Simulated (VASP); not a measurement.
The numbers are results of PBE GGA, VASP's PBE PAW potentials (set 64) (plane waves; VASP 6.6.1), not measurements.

VASP ran on this input.

**POSCAR**
```
GaZn35O36
9.8646430
  0.4999999186  -0.8660254006   0.0000000000
  0.4999999186   0.8660254006   0.0000000000
  0.0000000000   0.0000000000   1.0730013680
Zn O Ga
35 36 1
direct
  0.2219083770   0.1104983702   0.2499559722
  0.1110527963   0.2219388931   0.0008474587
  0.2220002732   0.1105979941   0.7514360435
  0.1092640228   0.2187553619   0.5013194152
  0.2215179721   0.4441461083   0.2478540418
  0.1109833634   0.5557991586   0.0008356567
  0.2190137076   0.4428900530   0.7516889087
  0.1091191648   0.5572120181   0.5013727552
  0.2219102133   0.7780564537   0.2499675340
  0.1111319013   0.8889039481   0.0005096306
  0.2220571146   0.7781259261   0.7514930382
  0.1109190359   0.8887476578   0.5007573288
  0.5561919299   0.1114140760   0.2496401948
  0.4443299890   0.2220173491   0.0009308576
  0.5557153252   0.1111572229   0.7513489668
  0.4424827126   0.2185530786   0.5014324141
  0.5557133129   0.4440705446   0.2479474170
  0.4444825138   0.5555969371   0.0012863441
  0.5570116557   0.4429068776   0.7515968151
  0.5557910182   0.7782625834   0.2479826643
  0.4443566172   0.8889571603   0.0009523212
  0.5570095551   0.7806935285   0.7515618508
  0.4424705415   0.8904167028   0.5014279158
  0.8885686136   0.1113746403   0.2496355544
  0.7778095341   0.2222491643   0.0002969723
  0.8888344452   0.1110941931   0.7512560001
  0.7776958304   0.2221273594   0.5017667614
  0.8885168136   0.4438356767   0.2495974300
  0.7779615163   0.5556965020   0.0009501254
  0.8888189841   0.4444083134   0.7512301310
  0.7808759421   0.5571718319   0.5013792305
  0.8895054649   0.7780369963   0.2499960725
  0.7779740730   0.8889257772   0.0009365991
  0.8894233668   0.7780301278   0.7515510859
  0.7808916993   0.8903068334   0.5014257245
  0.2222397643   0.1113669695   0.4397008978
  0.1113032262   0.2227093514   0.1910729334
  0.2224263474   0.1113881248   0.9404611147
  0.1115225415   0.2225735668   0.6897003133
  0.2316171184   0.4492608101   0.4426794207
  0.1112304242   0.5552770063   0.1910409261
  0.2230827490   0.4449112953   0.9395851846
  0.1114770907   0.5557158824   0.6897299812
  0.2222479608   0.7774852478   0.4397025041
  0.1110919362   0.8888751407   0.1901359267
  0.2224636311   0.7777134338   0.9404984394
  0.1110955033   0.8888749195   0.6899101240
  0.5558674718   0.1111847874   0.4397750496
  0.4447108722   0.2226903220   0.1911108660
  0.5552806318   0.1109339115   0.9404630668
  0.4444121554   0.2225099640   0.6897668840
  0.5504232748   0.4489852661   0.4427973448
  0.4443425514   0.5554851705   0.1915851055
  0.5551256380   0.4448745439   0.9395070706
  0.4442882477   0.5554558819   0.6810173265
  0.5504265405   0.7679046337   0.4428148028
  0.4447279227   0.8886360628   0.1911740865
  0.5551339888   0.7768966571   0.9394738634
  0.4444225853   0.8885167571   0.6897619708
  0.8884802255   0.1110728561   0.4397860558
  0.7777917490   0.2222287377   0.1899682711
  0.8890179794   0.1109150061   0.9404174941
  0.7778120689   0.2222459602   0.6906080832
  0.8883893622   0.4439042984   0.4397497067
  0.7771313450   0.5552196795   0.1911424013
  0.8889973604   0.4447459344   0.9403788136
  0.7773631869   0.5556621117   0.6897369493
  0.8883458935   0.7774513272   0.4397167155
  0.7772061003   0.8885938894   0.1911619979
  0.8886142706   0.7776147142   0.9405435457
  0.7774061038   0.8884173330   0.6897818063
  0.4441467840   0.5553310265   0.5000277238
```

INCAR:
```
EDIFF  =  1E-6   # SCF stop (eV)
ALGO  =  Fast
ISMEAR  =  0   # Gaussian
NUPDOWN  =  1
LHYPERFINE  =  .TRUE.
GGA  =  PE   # PBE
MAGMOM  =  72*0.0139
SYSTEM  =  GaZn35O36
NELM  =  100
LCHARG  =  .FALSE.
LASPH  =  .TRUE.   # aspherical one-centre terms
LMAXMIX  =  4
LWAVE  =  .TRUE.
ISYM  =  0
ISPIN  =  2   # spin-polarised
SIGMA  =  0.05
PREC  =  Normal
NELMIN  =  4
ENCUT  =  400
LREAL  =  Auto   # projection in real space or not
LORBIT  =  11   # lm-projected
```

KPOINTS:
```
K-points
0
G
 1 1 1
0 0 0
```

POTCAR, in this order: Zn O Ga (PBE.64 set). Program: vasp_gam. Read from the step before: WAVECAR.

What VASP printed:

OSZICAR:
```
       N       E                     dE             d eps       ncg     rms          rms(c)
DAV:   1    -0.323238857511E+03   -0.32324E+03   -0.13037E-05  1968   0.777E-02    0.662E-03
RMM:   2    -0.323238857169E+03    0.34148E-06   -0.10812E-05  1676   0.945E-03    0.342E-03
RMM:   3    -0.323238856759E+03    0.41015E-06   -0.14291E-06  1110   0.316E-03    0.147E-03
RMM:   4    -0.323238856514E+03    0.24479E-06   -0.47961E-07  1052   0.115E-03
   1 F= -.32323886E+03 E0= -.32323886E+03  d E =-.595615E-11  mag=     1.0000
```

OUTCAR:
```
------------------------ aborting loop because EDIFF is reached ----------------------------------------
  FORCE on cell =-STRESS in cart. coord.  units (eV):
  Direction    XX          YY          ZZ          XY          YZ          ZX
  --------------------------------------------------------------------------------------
  Total      -18.9586261    -18.4757701    -21.8786022      0.0058918     -0.0025273     -0.0030556
  in kB      -34.0519895    -33.1847216    -39.2966203      0.0105823     -0.0045393     -0.0054882
  external PRESSURE =     -35.5111105 kB  Pullay stress =       0.0000000 kB
  volume of cell :      892.02
      direct lattice vectors                 reciprocal lattice vectors
     4.932320697 -8.543031406  0.000000000     0.101372159 -0.058527234  0.000000000
     4.932320697  8.543031406  0.000000000     0.101372159  0.058527234  0.000000000
     0.000000000  0.000000000 10.584775434     0.000000000  0.000000000  0.094475316
 POSITION                                       TOTAL-FORCE (eV/Angst)
 -----------------------------------------------------------------------------------
      1.63954     -0.95178      2.64573        -0.003062     -0.000806      0.001719
      1.64242      0.94730      0.00897         0.003761      0.005152      0.000330
      1.64048     -0.95171      7.95378        -0.002199      0.000633      0.004112
      1.61790      0.93539      5.30635         0.002354     -0.003994      0.003369
      3.28327      1.90192      2.62348        -0.000959     -0.000118      0.002865
      3.28879      3.80008      0.00885        -0.000668     -0.007387     -0.000093
      3.26472      1.91258      7.95646         0.001981     -0.002151      0.005908
      3.28656      3.82807      5.30692         0.003378     -0.002788      0.003381
      4.93216      4.75117      2.64585        -0.000342      0.002189      0.000579
      4.93250      6.64453      0.00539         0.000480     -0.000144     -0.001492
      4.93322      4.75051      7.95439        -0.002257      0.004848      0.001838
      4.93068      6.64501      5.30040         0.002462      0.001464      0.007632
      3.29285     -3.79975      2.64239        -0.001224     -0.001686      0.003017
      3.28664     -1.89922      0.00985         0.001185      0.001864     -0.001739
      3.28923     -3.79787      7.95286        -0.000217     -0.000384     -0.000200
      3.26044     -1.91304      5.30755         0.001728      0.002499      0.001045
      4.93125     -0.95377      2.62447         0.000335     -0.001423      0.003617
      4.93271      0.94925      0.01362        -0.004613     -0.000560     -0.000980
      4.93192     -0.97480      7.95548        -0.000299     -0.003702      0.007136
      6.57998      1.90058      2.62484         0.001453      0.001095      0.002649
      6.57633      3.79824      0.01008        -0.001397     -0.000573      0.002162
      6.59798      1.91094      7.95511         0.001599      0.001845      0.007226
      6.57423      3.82682      5.30750        -0.000606     -0.001937      0.000924
      4.93204     -6.63959      2.64234        -0.002213      0.002162      0.001005
      4.93261     -4.74617      0.00314        -0.000429     -0.001087     -0.000116
      4.93197     -6.64426      7.95188         0.000766      0.001426      0.000058
      4.93145     -4.74624      5.31109        -0.000261      0.003699      0.006444
      6.57159     -3.79892      2.64193        -0.001944     -0.001069      0.003302
      6.57803     -1.89882      0.01006        -0.001193      0.000469     -0.000875
      6.57590     -3.79661      7.95160        -0.001360     -0.001288      0.001502
      6.59968     -1.91111      5.30699        -0.002348     -0.000539      0.003226
      8.22485     -0.95228      2.64615        -0.000830      0.001547      0.000145
      8.22168      0.94786      0.00991        -0.001360      0.001159      0.001119
      8.22442     -0.95164      7.95500         0.003287     -0.003080     -0.001138
      8.24289      0.93474      5.30748         0.001931     -0.001154      0.000704
      1.64546     -0.94719      4.65414         0.003526      0.002159     -0.003592
      1.64746      0.95175      2.02246         0.003613      0.002343      0.001214
      1.64648     -0.94860      9.95457        -0.001090      0.000796      0.000765
      1.64787      0.94871      7.30032        -0.002271      0.000823     -0.001623
      3.35831      1.85934      4.68566        -0.001874      0.002079      0.002452
      3.28743      3.79350      2.02213         0.000373     -0.003893      0.002330
      3.29476      1.89509      9.94530        -0.000755     -0.000593     -0.002649
      3.29081      3.79515      7.30064        -0.001671     -0.000974     -0.002242
      4.93100      4.74341      4.65415        -0.000959     -0.001539     -0.004608
      4.93216      6.64463      2.01255        -0.000643      0.000450     -0.007899
      4.93319      4.74352      9.95496        -0.002659      0.002180      0.000189
      4.93217      6.64459      7.30254        -0.000013      0.001433     -0.001150
      3.29012     -3.79894      4.65492        -0.005234      0.002068     -0.001976
      3.29184     -1.89673      2.02287         0.003341      0.002561      0.000701
      3.28598     -3.79607      9.95459         0.002073     -0.000271     -0.003339
      3.28947     -1.89572      7.30103        -0.001069      0.001114     -0.002626
      4.92940     -0.86659      4.68691         0.004669     -0.008564     -0.000883
      4.93147      0.94949      2.02789         0.000961      0.000939      0.002674
      4.93232     -0.94188      9.94447        -0.001599      0.000284     -0.000388
      4.93106      0.94971      7.20842        -0.001353      0.000412     -0.009521
      6.50243      1.85792      4.68710         0.003381      0.004367     -0.001863
      6.57658      3.79232      2.02353        -0.000606     -0.003659     -0.002468
      6.57000      1.89453      9.94412        -0.002274     -0.000752      0.000979
      6.57448      3.79391      7.30098        -0.001598      0.001690     -0.003200
      4.93012     -6.64142      4.65504         0.002900     -0.002888     -0.004055
      4.93242     -4.74619      2.01077        -0.001549     -0.000138     -0.011601
      4.93199     -6.64736      9.95411         0.001378      0.000656     -0.004275
      4.93261     -4.74622      7.30993         0.000105     -0.000375      0.003219
      6.57130     -3.79725      4.65465         0.006660     -0.000430     -0.002974
      6.57158     -1.89580      2.02320        -0.003562      0.002075     -0.000255
      6.57845     -3.79525      9.95370        -0.000936     -0.001329     -0.002985
      6.57491     -1.89400      7.30071        -0.000890     -0.003341     -0.002988
      8.21625     -0.94738      4.65430        -0.004945      0.002243     -0.004355
      8.21626      0.95159      2.02341        -0.004903      0.002565     -0.001762
      8.21838     -0.94827      9.95544         0.000743     -0.001009      0.000541
      8.21638      0.94837      7.30119        -0.000128      0.001327     -0.003930
      4.92975      0.94985      5.29268         0.011936     -0.000992      0.003763
 -----------------------------------------------------------------------------------
    total drift:                                0.017456      0.006980      0.058832
  FREE ENERGIE OF THE ION-ELECTRON SYSTEM (eV)
  ---------------------------------------------------
  free  energy   TOTEN  =      -323.2388565141 eV

  energy  without entropy=     -323.2388565141  energy(sigma->0) =     -323.23885651

 total charge

# of ion       s       p       d       tot
------------------------------------------
    1        0.446   0.455   9.892  10.793
    2        0.446   0.451   9.890  10.786
    3        0.446   0.452   9.890  10.789
    4        0.446   0.445   9.887  10.779
    5        0.447   0.452   9.890  10.789
    6        0.446   0.451   9.890  10.787
    7        0.446   0.447   9.888  10.782
    8        0.446   0.446   9.887  10.779
    9        0.446   0.455   9.892  10.794
   10        0.446   0.453   9.891  10.790
   11        0.446   0.452   9.890  10.789
   12        0.447   0.452   9.889  10.788
...
```
(Selected blocks of OUTCAR.)

OUTCAR:
```
 val. band max:        1.5140509514   @ k =   0.0000   0.0000   0.0000

 cond. band min:       1.5646763223   @ k =   0.0000   0.0000   0.0000


 Fermi energy:         1.7480616705

 spin component 1

 k-point     1 :       0.0000    0.0000    0.0000
  band No.  band energies     occupation
      1     -17.2014      1.00000
      2     -16.7327      1.00000
      3     -16.6313      1.00000
      4     -16.6303      1.00000
      5     -16.6288      1.00000
      6     -16.5133      1.00000
      7     -16.4187      1.00000
      8     -16.4186      1.00000
      9     -16.4070      1.00000
     10     -16.3910      1.00000
     11     -16.3286      1.00000
     12     -16.3279      1.00000
     13     -16.3044      1.00000
     14     -16.2272      1.00000
     15     -16.2266      1.00000
     16     -16.2229      1.00000
     17     -16.2222      1.00000
     18     -16.2071      1.00000
     19     -16.2067      1.00000
     20     -16.2061      1.00000
     21     -16.1994      1.00000
     22     -16.1684      1.00000
     23     -16.1606      1.00000
     24     -16.1600      1.00000
     25     -16.1187      1.00000
     26     -16.0803      1.00000
     27     -16.0608      1.00000
     28     -16.0517      1.00000
     29     -16.0509      1.00000
     30     -16.0491      1.00000
     31     -16.0279      1.00000
     32     -16.0173      1.00000
     33     -16.0169      1.00000
     34     -16.0021      1.00000
     35     -16.0019      1.00000
     36     -15.9901      1.00000
     37      -5.7353      1.00000
     38      -5.0040      1.00000
     39      -4.9933      1.00000
     40      -4.9928      1.00000
     41      -4.9413      1.00000
     42      -4.9411      1.00000
     43      -4.9389      1.00000
     44      -4.9387      1.00000
     45      -4.9288      1.00000
     46      -4.9251      1.00000
     47      -4.9076      1.00000
     48      -4.9075      1.00000
     49      -4.8631      1.00000
...
```

At this cut-off the stress carries a Pulay error, which pulls relaxed volumes low.  The supercell is sampled at Γ alone, which is coarse: total energies, pressure and levels can be off, energies of defects by several tenths of an eV.

The cell is a supercell with a defect, built from ZnO (wurtzite): Ga_Zn.
